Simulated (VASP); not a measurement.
Calculation: r2SCAN meta-GGA, VASP's PBE PAW potentials (set 64) (plane waves; VASP).

VASP ran on this input.

**INCAR**
```
SYSTEM = HgS
PREC = Accurate; ENCUT = 400; LREAL = .FALSE.
LASPH = .TRUE.
EDIFF = 1E-6; NELM = 100; ALGO = Normal
LMAXMIX = 6; LMIXTAU = .TRUE.
ISMEAR = 1; SIGMA = 0.1
METAGGA = R2SCAN
IBRION = 2; NSW = 60; ISIF = 3
EDIFFG = -0.01
LWAVE = .FALSE.; LCHARG = .FALSE.
```

### POSCAR
```
HgS
1
   -0.0000000000     2.9679274619     2.9679274619
    2.9679274619    -0.0000000000     2.9679274619
    2.9679274619     2.9679274619     0.0000000000
Hg S
1 1
Direct
  0.0000000000   0.0000000000   0.0000000000
  0.2500000000   0.2500000000   0.2500000000
```

### KPOINTS
```
Automatic mesh
0
Gamma
10 10 10
0 0 0
```

POTCAR, in this order: Hg S (PBE.64 set). Program: vasp_std.

Unless said otherwise, spin-orbit coupling is left out, though it shifts the bands of the heavy elements here.

Q: What does the run give for the energy per atom (σ→0), band gap (on the k-mesh)?

A: 
| Property | Result |
|---|---|
| energy per atom (σ→0) | -28.871 eV/atom |
| band gap (on the k-mesh) | none (metal, semimetal or under 0.01 eV) |

**OSZICAR**
```
...
DAV:  13    -0.577354148032E+02    0.62518E-02   -0.27119E-03  1222   0.554E-01    0.860E-02
DAV:  14    -0.577411013389E+02   -0.56865E-02   -0.85135E-04  1222   0.309E-01    0.409E-02
DAV:  15    -0.577413394445E+02   -0.23811E-03   -0.29973E-05  1392   0.527E-02    0.380E-02
DAV:  16    -0.577418855286E+02   -0.54608E-03   -0.25800E-04  1222   0.146E-01    0.684E-03
DAV:  17    -0.577418844669E+02    0.10617E-05   -0.10509E-05  1347   0.259E-02    0.960E-03
DAV:  18    -0.577418863775E+02   -0.19106E-05   -0.99010E-07   859   0.113E-02    0.678E-03
DAV:  19    -0.577418862808E+02    0.96708E-07   -0.23438E-07   641   0.353E-03
   1 F= -.57741886E+02 E0= -.57741952E+02  d E =-.577419E+02
```

The compound is HgS in the zinc blende structure, metacinnabar; cinnabar is the stable form. It was relaxed first. The start is the result of an earlier pass.
